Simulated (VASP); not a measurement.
# BaGa2H2 (P1) in VASP: single point with BLYP

Aim: the single point of BaGa2H2 with BLYP.

Everything below comes from runs of VASP 6.6.1. Logs are shortened: lines on timing, memory, paths and dates and some standing lists are left out, and cuts for length are marked.

**1. The cell of the first run**

The typed cell holds 5 atoms: a = 4.446 Å, b = 4.462 Å, c = 4.787 Å, α = 91.14°, β = 90.51°, γ = 58.92°.

**2. Single point, BLYP**

Input file INCAR:

```
  PREC = Accurate
  ENCUT = 500
  EDIFF = 1E-6
  ISMEAR = -1
  SIGMA = 0.1
  LREAL = False
  LASPH = True
  NELM = 120
  ALGO = Normal
  ISIF = 2
  LWAVE = False
  LCHARG = False
  GGA = B5
  ALDAX = 1.0
  AGGAX = 1.0
  AGGAC = 1.0
  ALDAC = 0.0
  NBANDS = 27
  GGA_COMPAT = False
```

Input file KPOINTS:

```
Automatic mesh
0
Gamma
  5 5 4
  0.5 0 0
```

Input file POSCAR:

```
BaGa2H2
1.0
    2.1824560000      3.8733310000     -0.0193770000
   -2.1983250000      3.8824930000     -0.0441310000
    0.0267790000     -0.0396660000      4.7862890000
H Ba Ga
2 1 2
Direct
    0.3347470000      0.3248140000      0.1704170000
    0.7056390000      0.6145790000      0.8716500000
    0.0032780000      0.9924770000      0.0101600000
    0.3659780000      0.3157950000      0.4876550000
    0.6460410000      0.6563600000      0.5040750000
```

Potentials or basis: VASP PAW PBE potentials, release 64 (H, Ba_sv, Ga_d).

On the command line:

```bash
$ cat potpaw_PBE.64/H/POTCAR potpaw_PBE.64/Ba_sv/POTCAR potpaw_PBE.64/Ga_d/POTCAR > POTCAR
$ mpirun -np 1 vasp_std > vasp.out
```

OUTCAR:

```text
PREC = Accurate
   ENCUT = 500
   EDIFF = 1E-6
   ISMEAR = -1
   LREAL = False
   LASPH = True
   NELM = 120
   ISIF = 2
   GGA = B5

 ion  position               nearest neighbor table
   1  0.335  0.325  0.170-   4 1.52   3 2.66   3 2.67   3 2.68
   2  0.706  0.615  0.872-   5 1.78   3 2.48   3 2.70   3 2.75
   3  0.003  0.992  0.010-   2 2.48   1 2.66   1 2.67   1 2.68   2 2.70   2 2.75   4 3.33   5 3.41
                             5 3.44   5 3.44   4 3.48   4 3.48   4 3.49   5 3.54   4 3.57   5 3.59
   4  0.366  0.316  0.488-   1 1.52   5 2.41   5 2.54   5 2.75   3 3.33   3 3.48   3 3.48   3 3.49
                             3 3.57   3 3.68
   5  0.646  0.656  0.504-   2 1.78   4 2.41   4 2.54   4 2.75   3 3.41   3 3.44   3 3.44   3 3.54
                             3 3.59   3 3.61

  LATTYP: Found a triclinic cell.
 ALAT       =     6.5249600823
 B/A-ratio  =     0.7335720390
 C/A-ratio  =     1.1672550280
 COS(alpha) =     0.0013226136
 COS(beta)  =     0.5788201810
 COS(gamma) =     0.7411334140

  Lattice vectors:

 A1 = (  -4.4075600000,   0.0488280000,  -4.8110430000)
 A2 = (  -0.0267790000,   0.0396660000,  -4.7862890000)
 A3 = (  -6.5632370000,  -3.8641690000,  -0.0053770000)

Analysis of symmetry for initial positions (statically):
=====================================================================
 Subroutine PRICEL returns:
 Original cell was already a primitive cell.

 Routine SETGRP: Setting up the symmetry group for a
 triclinic supercell.

 Subroutine GETGRP returns: Found  1 space group operations
 (whereof  1 operations were pure point group operations)
 out of a pool of  2 trial point group operations.

The static configuration has the point symmetry C_1 .

Analysis of symmetry for dynamics (positions and initial velocities):
=====================================================================
 Subroutine PRICEL returns:
 Original cell was already a primitive cell.

 Routine SETGRP: Setting up the symmetry group for a
 triclinic supercell.

 Subroutine GETGRP returns: Found  1 space group operations
 (whereof  1 operations were pure point group operations)
 out of a pool of  2 trial point group operations.

The dynamic configuration has the point symmetry C_1 .

 Subroutine INISYM returns: Found  1 space group operations
 (whereof  1 operations are pure point group operations),
 and found     1 'primitive' translations

----------------------------------------------------------------------------------------

                                     Primitive cell

  volume of cell :      81.3024

  direct lattice vectors                    reciprocal lattice vectors
     2.182456000  3.873331000 -0.019377000     0.228541596  0.129401289 -0.000206273
    -2.198325000  3.882493000 -0.044131000    -0.228014304  0.128487996  0.002340561
     0.026779000 -0.039666000  4.786289000    -0.001177123  0.001708571  0.208950879

  length of vectors
     4.445917531  4.461875418  4.786528272     0.262632818  0.261734916  0.208961180

  position of ions in fractional coordinates (direct lattice)
     0.334747000  0.324814000  0.170417000
     0.705639000  0.614579000  0.871650000
     0.003278000  0.992477000  0.010160000
     0.365978000  0.315795000  0.487655000
     0.646041000  0.656360000  0.504075000

  ion indices of the primitive-cell ions
   primitive index   ion index
                 1           1
                 2           2
                 3           3
                 4           4
                 5           5

----------------------------------------------------------------------------------------

 KPOINTS: Automatic mesh

Automatic generation of k-mesh.
 Grid dimensions read from file:
 generate k-points for:    5    5    4

 Generating k-lattice:

  Cartesian coordinates                     Fractional coordinates (reciprocal lattice)
     0.045708319  0.025880258 -0.000041255     0.200000000  0.000000000 -0.000000000
    -0.045602861  0.025697599  0.000468112     0.000000000  0.200000000  0.000000000
    -0.000294281  0.000427143  0.052237720     0.000000000 -0.000000000  0.250000000

  Length of vectors
     0.052526564  0.052346983  0.052240295

  Shift w.r.t. Gamma in fractional coordinates (k-lattice)
     0.500000000  0.000000000  0.000000000

 Subroutine IBZKPT returns following result:
 ===========================================

 Found     51 irreducible k-points:

 Following reciprocal coordinates:
            Coordinates               Weight
  0.100000 -0.000000  0.000000      2.000000
  0.300000  0.000000  0.000000      2.000000
  0.500000 -0.000000  0.000000      1.000000
  0.100000  0.200000  0.000000      2.000000
  0.300000  0.200000  0.000000      2.000000
  0.500000  0.200000  0.000000      2.000000
[... 16 lines left out ...]
 -0.100000  0.200000  0.250000      2.000000
  0.100000  0.400000  0.250000      2.000000
 [... further k-points ...]
   k-points           NKPTS =     51   k-points in BZ     NKDIM =     51   number of bands    NBANDS=     27
   number of dos      NEDOS =    301   number of ions     NIONS =      5
   total plane-waves  NPLWV =  41472
   dimension x,y,z NGX =    32 NGY =   36 NGZ =   36
   dimension x,y,z NGXF=    64 NGYF=   72 NGZF=   72
   ions per type =               2   1   2
   NGX,Y,Z   is equivalent  to a cutoff of  11.97, 13.41, 12.50 a.u.
   NGXF,Y,Z  is equivalent  to a cutoff of  23.93, 26.83, 25.01 a.u.
 SYSTEM =  unknown system
   PREC   = accura    normal or accurate (medium, high low for compatibility)
   ISTART =      0    job   : 0-new  1-cont  2-samecut
   ICHARG =      2    charge: 1-file 2-atom 10-const
   ISPIN  =      1    spin polarized calculation?
   LNONCOLLINEAR =      F non collinear calculations
   LSORBIT =      F    spin-orbit coupling
   LASPH  =      T    aspherical Exc in radial PAW
   ENCUT  =  500.0 eV  36.75 Ry    6.06 a.u.   8.11  8.14  8.73*2*pi/ulx,y,z
   NELM   =    120;   NELMIN=  2; NELMDL= -5     # of ELM steps
   EDIFF  = 0.1E-05   stopping-criterion for ELM
   LREAL  =      F    real-space projection
   EDIFFG = 0.1E-04   stopping-criterion for IOM
   NSW    =      0    number of steps for IOM
   IBRION =     -1    ionic relax: 0-MD 1-quasi-New 2-CG
   NFREE  =      0    steps in history (QN), initial steepest desc. (CG)
   ISIF   =      2    stress and relaxation
   ISYM   =      2    0-nonsym 1-usesym 2-fastsym
   POTIM  = 0.5000    time-step for ionic-motion
   TEBEG  =    0.0;   TEEND  =   0.0 temperature during run
   PSTRESS=    0.0 pullay stress
   NELECT =      38.0000    total number of electrons
   NUPDOWN=      -1.0000    fix difference up-down
   EMIN   =  10.00;   EMAX   =-10.00  energy-range for DOS
   EFERMI =   0.00;   METHOD = LEGACY
   ISMEAR =    -1;   SIGMA  =   0.10  broadening in eV -4-tet -1-fermi 0-gaus
   EFERMI_NEDOS =   21; number of points for ismear=-14 and -15
   IALGO  =     38    algorithm
   IMIX   =      4    mixing-type and parameters
     AMIX     =   0.40;   BMIX     =  1.00
     AMIX_MAG =   1.60;   BMIX_MAG =  1.00
  volume/ion in A,a.u.               =      16.26       109.73
  Fermi-wavevector in a.u.,A,eV,Ry     =   1.270481  2.400861 21.961467  1.614122
  Thomas-Fermi vector in A             =   2.403466
   LORBIT       =      0    0 simple, 1 ext, 2 COOP (PROOUT), +10 PAW based schemes
   GGA     = B5    functional components
   LHFCALC =     F    Hartree Fock is set to
   AEXX    =    0.0000 exact exchange contribution
   IVDW    =     0    specifies the selected vdW correction
   LEPSILON=     F    determine dielectric tensor
   LRPA    =     F    only Hartree local field effects (RPA)
 non-spin polarized calculation
  energy-cutoff  :      500.00
  volume of cell :       81.30
 maximum number of plane-waves:      2076
   NGX = 17   NGY = 17   NGZ = 17

 number of electron      37.9999993 magnetization

 Free energy of the ion-electron system (eV)
  ---------------------------------------------------
  ext. energy  EPLUGINS =         0.00000000
  ---------------------------------------------------
  free energy    TOTEN  =       -13.85808519 eV

  energy without entropy =      -13.84544971  energy(sigma->0) =      -13.85176745

 E-fermi :   4.5607     XC(G=0):  -9.4626

 val. band max:        4.4679242562   @ k =   0.1000   0.2000   0.2500
 cond. band min:       4.7597226116   @ k =   0.3000   0.0000   0.2500
 fundamental gap:      0.2917983554
 Fermi energy:         4.5606535489

 k-point     1 :       0.1000   -0.0000    0.0000
  band No.  band energies     occupation
      1     -23.2875      2.00000
      2     -10.4519      2.00000
      3     -10.2873      2.00000
      4     -10.2574      2.00000
      5     -10.2223      2.00000
      6     -10.2045      2.00000
[... 19 lines left out ...]
     26       8.8766      0.00000
     27       9.9469      0.00000

 k-point     2 :       0.3000    0.0000    0.0000
  band No.  band energies     occupation
      1     -23.2636      2.00000
      2     -10.4517      2.00000
      3     -10.3044      2.00000
      4     -10.2919      2.00000
      5     -10.2747      2.00000
      6     -10.2151      2.00000
[... 19 lines left out ...]
     26      10.6836      0.00000
     27      11.2525      0.00000

 k-point     3 :       0.5000   -0.0000    0.0000
  band No.  band energies     occupation
      1     -23.2487      2.00000
      2     -10.4533      2.00000
      3     -10.3253      2.00000
      4     -10.2980      2.00000
      5     -10.2934      2.00000
      6     -10.2349      2.00000
[... 19 lines left out ...]
     26      11.6144      0.00000
     27      13.3197      0.00000

 k-point     4 :       0.1000    0.2000    0.0000
  band No.  band energies     occupation
      1     -23.2809      2.00000
      2     -10.4580      2.00000
      3     -10.3099      2.00000
      4     -10.2914      2.00000
      5     -10.2722      2.00000
      6     -10.2157      2.00000
[... 19 lines left out ...]
     26       9.3489      0.00000
     27       9.7610      0.00000

 k-point     5 :       0.3000    0.2000    0.0000
  band No.  band energies     occupation
      1     -23.2702      2.00000
      2     -10.4604      2.00000
      3     -10.3407      2.00000
      4     -10.3058      2.00000
      5     -10.2813      2.00000
      6     -10.2152      2.00000
[... 19 lines left out ...]
     26       9.8935      0.00000
     27      10.7704      0.00000

 k-point     6 :       0.5000    0.2000    0.0000
  band No.  band energies     occupation
      1     -23.2503      2.00000
      2     -10.4584      2.00000
      3     -10.3808      2.00000
      4     -10.3146      2.00000
      5     -10.2916      2.00000
      6     -10.2003      2.00000
[... 444 lines left out ...]
      1     -23.2469      2.00000
      2     -10.4554      2.00000
      3     -10.3831      2.00000
      4     -10.3101      2.00000
      5     -10.2832      2.00000
      6     -10.2112      2.00000
[... 19 lines left out ...]
     26      11.3076      0.00000
     27      11.8932      0.00000

 k-point    22 :      -0.3000    0.2000    0.2500
  band No.  band energies     occupation
      1     -23.2455      2.00000
      2     -10.4475      2.00000
      3     -10.3846      2.00000
      4     -10.3093      2.00000
      5     -10.2724      2.00000
      6     -10.1897      2.00000
[... 19 lines left out ...]
     26      11.3425      0.00000
     27      11.5093      0.00000

 k-point    23 :      -0.1000    0.2000    0.2500
  band No.  band energies     occupation
      1     -23.2640      2.00000
      2     -10.4477      2.00000
      3     -10.3385      2.00000
      4     -10.2958      2.00000
      5     -10.2659      2.00000
      6     -10.2028      2.00000
[... 19 lines left out ...]
     26       9.8138      0.00000
     27      11.9156      0.00000

 k-point    24 :       0.1000    0.4000    0.2500
  band No.  band energies     occupation
      1     -23.2535      2.00000
      2     -10.4675      2.00000
      3     -10.3940      2.00000
      4     -10.3123      2.00000
      5     -10.2762      2.00000
      6     -10.2312      2.00000
[... 19 lines left out ...]
     26      11.1383      0.00000
     27      11.7527      0.00000

 [... further k-points ...]

------------------------ aborting loop because EDIFF is reached ----------------------------------------

  FORCE on cell =-STRESS in cart. coord.  units (eV):
  Direction    XX          YY          ZZ          XY          YZ          ZX
  --------------------------------------------------------------------------------------
  -------------------------------------------------------------------------------------
  Total        4.7497435      4.9520623      6.5750634     -0.3389109      0.2085904     -0.5281460
  in kB       93.6003141     97.5872877    129.5707860     -6.6787111      4.1105649    -10.4078527
  external PRESSURE =     106.9194626 kB  Pullay stress =       0.0000000 kB

 VOLUME and BASIS-vectors are now :
 -----------------------------------------------------------------------------
  energy-cutoff  :      500.00
  volume of cell :       81.30
      direct lattice vectors                 reciprocal lattice vectors
     2.182456000  3.873331000 -0.019377000     0.228541596  0.129401289 -0.000206273
    -2.198325000  3.882493000 -0.044131000    -0.228014304  0.128487996  0.002340561
     0.026779000 -0.039666000  4.786289000    -0.001177123  0.001708571  0.208950879

 POSITION                                       TOTAL-FORCE (eV/Angst)
 -----------------------------------------------------------------------------------
      0.02109      2.55091      0.79484        -0.010864     -0.128834     -1.835511
      0.21232      5.08470      4.13117        -0.460667      0.151778     -0.239765
     -2.17436      3.86558      0.00477         0.311799     -0.132383     -0.304889
      0.11757      2.62428      2.31303        -0.481008     -1.099675      1.210857
     -0.01944      5.03065      2.37116         0.640741      1.209114      1.169308
 -----------------------------------------------------------------------------------
    total drift:                               -0.000579     -0.000395      0.000651

  FREE ENERGIE OF THE ION-ELECTRON SYSTEM (eV)
  ---------------------------------------------------
  free  energy   TOTEN  =       -13.8580851938 eV

  energy  without entropy=      -13.8454497055  energy(sigma->0) =      -13.85176745
```

Wall time 96 s (1 thread of Intel Xeon (Emerald Rapids), shared host); peak memory 0.26 GiB.

What came out:

```yaml
Free_energy: -13.8581 eV
Pressure: 10.7 GPa
Largest_force: 1.840 eV/Å
Band_gap_on_the_k_mesh: zero (bands 19 and 20 overlap by 0.48 eV)
```

Forces on the atoms (eV/Å):
```
H   -0.011 -0.129 -1.836
H   -0.461  0.152 -0.240
Ba   0.312 -0.132 -0.305
Ga  -0.481 -1.100  1.211
Ga   0.641  1.209  1.169
```

Stress tensor (GPa, compression positive):
```
 9.36 -0.67 -1.04
-0.67  9.76  0.41
-1.04  0.41 12.96
```

Levels at points of the mesh, in eV from the Fermi level:
```tsv
k point	band 16	band 17	band 18	band 19	band 20	band 21	band 22	band 23
(0.50, 0.00, 0.00)	-6.75	-2.96	-1.85	-1.09	-0.57	2.12	3.32	3.60
(0.50, 0.00, 0.50)	-5.72	-4.06	-2.76	-1.81	1.55	4.53	4.82	5.22
```

Caveat: the cell stands under pressure; the PAW data sets were made with another functional, which shifts forces and pressure a little; spin-orbit coupling is left out, which moves the levels of the heavy elements.

The gap in the log of VASP goes by the Fermi energy; the results here count the filled bands.